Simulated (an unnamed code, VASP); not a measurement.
**TiC (TiC strained to the junction's net) in two plane-wave programs**

Aim: how closely do two programs agree when they are given the same cell, functional and k mesh? The cell is generated by rule, not measured, and may not be a known phase. The structure shown is the end of the unnamed-code relaxation below.

Program: the unnamed code. Level of theory: plane waves, with VASP 6.6.1 beside it; PBE. Results are calculated unless marked as measured.

## 1. The starting structure

Symmetry: I4/mmm, No. 139, tetragonal system. Conventional cell: a = 3.000 Å, b = 3.000 Å, c = 4.377 Å, α = 90.00°, β = 90.00°, γ = 90.00°. Nearest to C lie 6 Ti at 2.12 to 2.19 Å. Ti has 6 C at 2.12 to 2.19 Å nearest. Farther neighbours are not listed.

## 2. The unnamed code: relaxation, PBE

The unnamed code runs on its default PAW (the set named soft_2) files.

This run makes the geometry at which the two programs are then compared.

Input file input.yaml:

```yaml
crystal:
  lattice:
    - [3.0, 0.0, 0.0]
    - [0.0, 3.0, 0.0]
    - [0.0, 0.0, 4.391151519]
  atoms:
    - { symbol: C, position: [0.0, 0.0, 0.0] }
    - { symbol: Ti, position: [0.5, 0.5, 0.0] }
    - { symbol: C, position: [0.5, 0.5, 0.5] }
    - { symbol: Ti, position: [0.0, 0.0, 0.5] }
kpoints:
  mp_grid: { grid: [12, 12, 7] }
scf:
  occupations: { method: fermi_dirac, width: 0.1 }
  max_iter: 150
hamiltonian:
  xc: pbe
relax:
  f_tol: 0.01
  max_steps: 40
  cell: { fix: [a, b, angles] }
```

On the command line:

```sh
> dft run input.yaml --threads 4 --pin off --max-ram 10240MiB --backend cpu --events-out ev --progress --plain --runs-dir out
```

Numbers of over 12 decimals in the logs are rounded to 6 here.

Log:

```text
Engine: dft, aarch64-unknown-linux-gnu
Pseudopotentials: kind: paw
Pseudopotential: C, paw, valence charge 4, recommended cutoff 420 eV (normal), C.paw
Pseudopotential: Ti, paw, valence charge 12, recommended cutoff 420 eV (normal), Ti.paw
Functional definition: PBE
  parameter kappa = 0.804
  parameter beta = 0.066725
  exchange = pbe_x(kappa = kappa, mu = beta*pi^2/3)
  correlation = pbe_c(beta = beta)
Crystal: 4 atoms, lattice volume = 39.520 Å³
Basis set: ecut = 420 eV, 767 PW (Γ), exchange–correlation on 48×48×60 points (8 copies of the dense FFT grid, shifted against one another)
Bands: 20, of which v1, the nominal top of the filled ones, is band 16 counted from 1 (15 counted from 0)
Symmetry: 32 space group operations
Space group: I4/mmm (ITA 139), of the structure as read, at distance tolerance 3.4e-5 Å
k-points: 112 of 1008
Non-local potential: C, projectors of the file, l = 0: 2, l = 1: 2, l = 2: 1
Non-local potential: Ti, projectors of the file, l = 0: 3, l = 1: 2, l = 2: 3, l = 3: 1
PAW form: soft (Blöchl's): semilocal exchange-correlation on the pseudo side does not see the compensation charge
PAW one-centre angular grid: C, 110 points (default); XC on 64 Gauss nodes
PAW one-centre angular grid: Ti, 590 points (default); XC on 64 Gauss nodes
Initial density: superposition of atomic densities (neutral atoms: chi_scale 0, normalization atom), corrected by the library's trained network
Initial wavefunctions: pseudopotential atomic-orbital guess
Functional: x = pbe(κ = 0.804, μ = 0.219515), c = pbe(β = 0.066725)
SCF iter   1: F=—  HF=-5504.487162 eV  |F-HF|=—  |Δ(HF+E_count)|=         —  Δρ=3.90e-3  dr2=4.61e-3  ethr=1.77e-3  ⟨swp⟩=4.6  Hψ=8551  notcnv=0
preconditioner: auto → Kerker (q_TF=auto, 2.634 Å⁻¹)  [metal: Δε(μ)=0.073 eV  Ē_g=6.896 eV  σ=0.100 eV  W_gap=0.18  n_scr=14 (ndim 8)  ℏωp=23.6 eV  f_vac=0.000  D(μ)=0.51/eV (n_scr^D=2)]
SCF iter   2: F=—  HF=-5504.486320 eV  |F-HF|=—  |Δ(HF+E_count)|=   8.42e-4  Δρ=1.83e-3  dr2=7.28e-4  ethr=1.44e-5  ⟨swp⟩=1.5  Hψ=3254  notcnv=0
SCF iter   3: F=—  HF=-5504.486317 eV  |F-HF|=—  |Δ(HF+E_count)|=   2.91e-6  Δρ=5.61e-4  dr2=7.85e-5  ethr=2.27e-6  ⟨swp⟩=2.0  Hψ=2573  notcnv=0
SCF iter   4: F=—  HF=-5504.486298 eV  |F-HF|=—  |Δ(HF+E_count)|=   1.89e-5  Δρ=9.24e-5  dr2=2.13e-6  ethr=2.45e-7  ⟨swp⟩=2.7  Hψ=3166  notcnv=0
iter 5 did not close the SCF: its close was put off for the readings that it lacked (scf_convergence_deferred on its scf_iter line)
SCF iter   5: F=-5504.486298 eV  HF=-5504.486298 eV  |F-HF|=2.12e-8  |Δ(HF+E_count)|=   5.86e-7  Δρ=1.52e-5  dr2=4.68e-8  ethr=6.66e-9  ⟨swp⟩=2.4  Hψ=2979  notcnv=0
SCF iter   6: F=-5504.486298 eV  HF=-5504.486298 eV  |F-HF|=7.84e-10  |Δ(HF+E_count)|=   2.93e-8  Δρ=2.15e-6  dr2=6.53e-10  ethr=1.46e-10  ⟨swp⟩=2.0  Hψ=6955  notcnv=0
SCF 1 converged in 6 iterations: F = -5504.486298 eV  dr2 = 6.53e-10
  greatest PAW one-centre occupation: 0.999 electrons in one spin orbital (limit 2), on the Ti atom at site 3 (counted from 0), in its partial waves of l = 0
relax step   1: F+E_penalty+E_count = -5504.48629839 eV  Δ(F+E_penalty+E_count) = +0.000e0 eV  max|allowed force component| = 1.388e-29 eV/Å  Δτ_max = 0.0000 Å  P = +8.242 GPa  Ω = 39.520 Å³  fix = [a, b, alpha, beta, gamma]  reactions: a +13.126, b +13.126 GPa  (6 SCF iters, dr2 threshold 1.00e-7 eV, accepted)
[...]
relax step   2: F+E_penalty+E_count = -5504.48694370 eV  Δ(F+E_penalty+E_count) = -6.453e-4 eV  max|allowed force component| = 7.186e-30 eV/Å  Δτ_max = 0.0000 Å  P = +8.737 GPa  Ω = 39.443 Å³  energy of the carried Pulay correction = +1.339e-4 eV  fix = [a, b, alpha, beta, gamma]  reactions: a +13.394, b +13.394 GPa  (6 SCF iters, dr2 threshold 4.00e-7 eV, accepted)
[...]
relax step   3: F+E_penalty+E_count = -5504.48710956 eV  Δ(F+E_penalty+E_count) = -1.659e-4 eV  max|allowed force component| = 5.226e-30 eV/Å  Δτ_max = 0.0000 Å  P = +9.043 GPa  Ω = 39.395 Å³  energy of the carried Pulay correction = +2.156e-4 eV  fix = [a, b, alpha, beta, gamma]  reactions: a +13.559, b +13.559 GPa  (6 SCF iters, dr2 threshold 4.00e-7 eV, accepted)
[...]
relax step   4: F+E_penalty+E_count = -5504.48687909 eV  Δ(F+E_penalty+E_count) = +2.305e-4 eV  max|allowed force component| = 8.579e-30 eV/Å  Δτ_max = 0.0000 Å  P = +9.037 GPa  Ω = 39.395 Å³  fix = [a, b, alpha, beta, gamma]  reactions: a +13.555, b +13.555 GPa  stress off target by 2.01e-4 GPa on what of the cell is left free  SCF on the basis re-selected at this cell (its energy is not comparable with the rows above)  (6 SCF iters)
basis re-selected at this cell: Δ(F+E_penalty+E_count) = +2.305e-4 eV, ΔP = -0.006 GPa vs the last step (what re-selecting the basis moved, of the pressure what is left beyond the Pulay correction that the steps carried, after the strain that the cell walked since its last selection, with what the two solves' SCF thresholds leave and, on support functions, any second-order correction that the steps lacked; it is no m [...]
SCF converged after 6 iterations
Free energy (F): -5504.486879 eV
Harris-Foulkes:  -5504.486879 eV  (|F-HF|=9.09e-13)
Internal energy: -5504.469117 eV  (E = F + TS)
E sigma→0 (E₀):  -5504.477998 eV
Entropy (-TS):   -0.017762 eV (-4.440 meV/atom)
Fermi energy:    15.246202 eV
--- Per-component energies (eV) ---
  E_band       = -204.308601
  E_kinetic    = 728.783039
  E_local      = -1515.133181  (includes V_loc(G=0)·N_el)
  E_nonlocal   = 64.285352
  E_hartree    = 619.356256
  E_xc         = -296.018319
  E_vxc        = -369.785551  (∫ρ·V_xc dr)
  E_paw        = -2290.980150  (= ΣΔE_a)
  E_vpaw       = -351.171038  (= ΣTr[D̂ρ^β])
  E_aug_tail   = 0.000256  (compensation charges beyond the density's cutoff)
  E_ewald      = -2814.762370
  E_smearing   = -0.017762  (= −TS)
  E_closure    = 0.000000  (closes the sum)
  Σ components = -5504.486879   (vs F -5504.486879, Δ=0.00e0)
--- Forces (eV/Å), atoms counted from 1 ---
  atom   1  C      0.00000000     0.00000000     0.00000000
  atom   2  Ti    -0.00000000     0.00000000     0.00000000
  atom   3  C      0.00000000     0.00000000     0.00000000
  atom   4  Ti     0.00000000     0.00000000    -0.00000000
  max |Σ_I F_I| component: 6.61e-30 eV/Å
--- Stress (GPa, compression-positive) ---
       13.555447       0.000000       0.000000
        0.000000      13.555447       0.000000
        0.000000       0.000000       0.000201
  P = ⅓ Tr σ = 9.0370 GPa (90.370 kbar)
--- Relaxed structure (3 steps of the walk, 3 accepted, 1 SCFs on fresh bases) ---
  F+E_penalty+E_count = -5504.48687909 eV   max|allowed force component| = 8.579e-30 eV/Å   (the final SCF, on the basis selected at the relaxed cell)
  cell:  # Å, volume = 39.3951 Å³
    - [3.0, 0, 0.0]
    - [0, 3.0, 0.0]
    - [0.0, 0.0, 4.377239]
  atoms:
    - { symbol: C, position: [0, 0, 0.0] }
    - { symbol: Ti, position: [0.5, 0.5, 0.0] }
    - { symbol: C, position: [0.5, 0.5, 0.5] }
    - { symbol: Ti, position: [0, 0, 0.5] }
```

It took 5 s on 4 threads of Arm Neoverse V1, shared host; peak memory 0.4 GiB.

## 3. VASP: single point, PBE

The same cell, functional, mesh and smearing now go to VASP, with its own data sets.

Lines of VASP's logs that name or quote its potential files are left out.

Input file INCAR:

```
SYSTEM = TiC
PREC = Accurate
ENCUT = 600
EDIFF = 1E-06
NELM = 120
ISMEAR = -1
SIGMA = 0.1
LREAL = .FALSE.
ALGO = Normal
GGA = PE
NBANDS = 22
LASPH = .TRUE.
LORBIT = 11
LWAVE = .FALSE.
LCHARG = .FALSE.
ISIF = 2
GGA_COMPAT = .FALSE.
```

Input file POSCAR:

```
TiC
1.0
    3.0000000000      0.0000000000      0.0000000000
    0.0000000000      3.0000000000      0.0000000000
    0.0000000000      0.0000000000      4.3772386876
C Ti
2 2
Direct
    0.0000000000      0.0000000000      0.0000000000
    0.5000000000      0.5000000000      0.5000000000
    0.5000000000      0.5000000000      0.0000000000
    0.0000000000      0.0000000000      0.5000000000
```

Input file KPOINTS:

```
Automatic mesh
0
Gamma
12 12 7
0 0 0
```

Potentials, in the order of the species: C and Ti_sv (PBE family, release 64).

On the command line:

```sh
> mpirun -np 1 vasp_std
```

Log:

```text
[banner, memory and clock lines left out]
running    1 mpi-ranks, on    1 nodes
 distrk:  each k-point on    1 cores,    1 groups
 distr:  one band on    1 cores,    1 groups

 POSCAR found type information on POSCAR C Ti
 POSCAR found :  2 types and       4 ions
 LDA part: xc-table for (Slater+PW92), standard interpolation
 POSCAR, INCAR and KPOINTS ok, starting setup
 FFT: planning ... GRIDC
 FFT: planning ... GRID_SOFT
 FFT: planning ... GRID
 WAVECAR not read
 entering main loop
       N       E                     dE             d eps       ncg     rms          rms(c)
DAV:   1     0.370677401499E+03    0.37068E+03   -0.17962E+04  4928   0.200E+03
DAV:   2     0.325905635449E+01   -0.36742E+03   -0.35252E+03  5020   0.530E+02
DAV:   3    -0.455857073734E+02   -0.48845E+02   -0.47294E+02  8716   0.158E+02
DAV:   4    -0.482719076855E+02   -0.26862E+01   -0.26818E+01  6364   0.374E+01
DAV:   5    -0.484002004613E+02   -0.12829E+00   -0.12828E+00  7234   0.674E+00    0.268E+01
DAV:   6    -0.382655150764E+02    0.10135E+02   -0.78957E+01  6214   0.772E+01    0.909E+00
DAV:   7    -0.373756381321E+02    0.88988E+00   -0.12155E+01  6210   0.292E+01    0.689E+00
DAV:   8    -0.373421306724E+02    0.33507E-01   -0.73640E-01  6048   0.800E+00    0.203E+00
DAV:   9    -0.373606618943E+02   -0.18531E-01   -0.11439E-01  6578   0.219E+00    0.821E-01
DAV:  10    -0.373640056992E+02   -0.33438E-02   -0.83098E-02  6326   0.307E+00    0.484E-01
DAV:  11    -0.373602497994E+02    0.37559E-02   -0.24464E-02  6434   0.147E+00    0.704E-02
DAV:  12    -0.373602600651E+02   -0.10266E-04   -0.52220E-04  6370   0.204E-01    0.352E-02
DAV:  13    -0.373602514145E+02    0.86505E-05   -0.15028E-04  6716   0.833E-02    0.139E-02
DAV:  14    -0.373602412340E+02    0.10181E-04   -0.45942E-05  6378   0.744E-02    0.638E-03
DAV:  15    -0.373602412406E+02   -0.65997E-08   -0.41373E-06  5506   0.183E-02
   1 F= -.37360241E+02 E0= -.37351329E+02  d E =-.178247E-01
```

From OUTCAR (step 3):

```text
ion  position               nearest neighbor table
   1  0.000  0.000  0.000-   3 2.12   3 2.12   3 2.12   3 2.12   4 2.19   4 2.19
   2  0.500  0.500  0.500-   4 2.12   4 2.12   4 2.12   4 2.12   3 2.19   3 2.19
   3  0.500  0.500  0.000-   1 2.12   1 2.12   1 2.12   1 2.12   2 2.19   2 2.19
   4  0.000  0.000  0.500-   2 2.12   2 2.12   2 2.12   2 2.12   1 2.19   1 2.19

  LATTYP: Found a simple tetragonal cell.
 ALAT       =     3.0000000000
 C/A-ratio  =     1.4590795625

 Subroutine GETGRP returns: Found 16 space group operations
 (whereof 16 operations were pure point group operations)

The static configuration has the point symmetry D_4h.

 Found    112 irreducible k-points:

   k-points           NKPTS =    112   k-points in BZ     NKDIM =    112   number of bands    NBANDS=     22

   dimension x,y,z NGX =    24 NGY =   24 NGZ =   36
   dimension x,y,z NGXF=    48 NGYF=   48 NGZF=   72

   ENCUT  =  600.0 eV  44.10 Ry    6.64 a.u.   5.99  5.99  8.74*2*pi/ulx,y,z

   NELECT =      32.0000    total number of electrons

 k-points in reciprocal lattice and weights: Automatic mesh
   0.00000000  0.00000000  0.00000000       0.001
   0.08333333  0.00000000  0.00000000       0.004
   0.16666667  0.00000000  0.00000000       0.004
   0.25000000  0.00000000  0.00000000       0.004
   0.33333333  0.00000000  0.00000000       0.004
   0.41666667  0.00000000  0.00000000       0.004
   0.50000000  0.00000000  0.00000000       0.002
   0.08333333  0.08333333  0.00000000       0.004
   0.16666667  0.08333333  0.00000000       0.008
[...]
0.50000000  0.41666667  0.42857143       0.008
   0.50000000  0.50000000  0.42857143       0.002

 average (electrostatic) potential at core
       1 -44.0287       2 -44.0287       3 -70.6883       4 -70.6883

 E-fermi :   9.7952

 k-point     1 :       0.0000    0.0000    0.0000
  band No.  band energies     occupation
    ...
      8     -22.7082      2.00000
      9      -2.7620      2.00000
     10      -0.5035      2.00000
     11       6.1041      2.00000
     12       8.1058      2.00000
     13       9.9297      0.41339
     14       9.9297      0.41339
     15      10.3260      0.00985
     16      10.5705      0.00086
     17      10.5705      0.00086
    ...

 k-point     2 :       0.0833    0.0000    0.0000
  band No.  band energies     occupation
    ...
      9      -2.6491      2.00000
     10      -0.4231      2.00000
     11       6.1067      2.00000
     12       7.8093      2.00000
     13       9.5062      1.89468
     14       9.9390      0.38363
     15      10.0958      0.09425
     16      10.1436      0.05950
     17      10.3396      0.00860
     18      10.6221      0.00051
    ...

 k-point     3 :       0.1667    0.0000    0.0000
  band No.  band energies     occupation
    ...
     12       7.1019      2.00000
     13       8.7372      1.99995
     14       8.9585      1.99954
     15       9.2432      1.99202
     16       9.3370      1.97973
     17      10.6742      0.00030
     18      10.7735      0.00011
     19      11.2791      0.00000
     20      12.4169      0.00000
     21      12.9042      0.00000
    ...

  Total        3.3656867      3.3656867      0.0099908      0.0000000      0.0000000     -0.0000000
  in kB      136.8804841    136.8804841      0.4063216      0.0000000      0.0000000     -0.0000000
  external PRESSURE =      91.3890966 kB  Pullay stress =       0.0000000 kB

  energy-cutoff  :      600.00
  volume of cell :       39.40
      direct lattice vectors                 reciprocal lattice vectors
     3.000000000  0.000000000  0.000000000     0.333333333  0.000000000  0.000000000
     0.000000000  3.000000000  0.000000000     0.000000000  0.333333333  0.000000000
     0.000000000  0.000000000  4.377238688     0.000000000  0.000000000  0.228454528

 POSITION                                       TOTAL-FORCE (eV/Angst)
 -----------------------------------------------------------------------------------
      0.00000      0.00000      0.00000         0.000000      0.000000     -0.000000
      1.50000      1.50000      2.18862         0.000000      0.000000     -0.000000
      1.50000      1.50000      0.00000        -0.000000     -0.000000      0.000000
      0.00000      0.00000      2.18862         0.000000      0.000000     -0.000000
 -----------------------------------------------------------------------------------
    total drift:                                0.000000     -0.000000     -0.000000

  FREE ENERGIE OF THE ION-ELECTRON SYSTEM (eV)
  ---------------------------------------------------
  free  energy   TOTEN  =       -37.3602412406 eV

  energy  without entropy=      -37.3424165760  energy(sigma->0) =      -37.35132891

 total charge
# of ion       s       p       d       tot
------------------------------------------
    1        0.899   1.524   0.000   2.423
    2        0.899   1.524   0.000   2.423
    3        2.206   6.264   1.992  10.462
    4        2.206   6.264   1.992  10.462
--------------------------------------------------
tot          6.211  15.576   3.984  25.770

[... 3 further parts left out ...]
```

The run ends at a pressure of 9.14 GPa.

## 4. Side by side

Known differences besides the potentials themselves: the cutoff is 420 eV in the unnamed code and 600 eV in VASP; the unnamed code's pressure holds a Pulay correction, VASP's none. Total energies have different zeros and are not compared.

Both answers:

```csv
quantity,unnamed code,VASP,difference
pressure (GPa),9.04,9.14,-0.10
```

## 5. What came out

| Property | Result |
| --- | --- |
| difference in pressure (single point, PBE) | -0.10 GPa |

The difference in pressure is -0.10 GPa (single point, PBE), within the 1 GPa picked in this series as the mark of a large difference. Such differences can come from data sets, numerical settings and the points named under the comparisons, not from the functional's error against experiment.

[Lines on the potential files, build, host, timing and source positions are cut from VASP's logs without a mark.]

[Logs are printed without paths, hosts, clocks, repeated set-up lines and the standing remarks that a program may print on its own settings, such as how far it seeks lower states.]

[Hosts, paths, dates, database ids (printed as entryN), source tags and the programs' standing remarks are cut or masked in the printed files.]

[VASP runs that did not converge can be left out without a line of their own.]
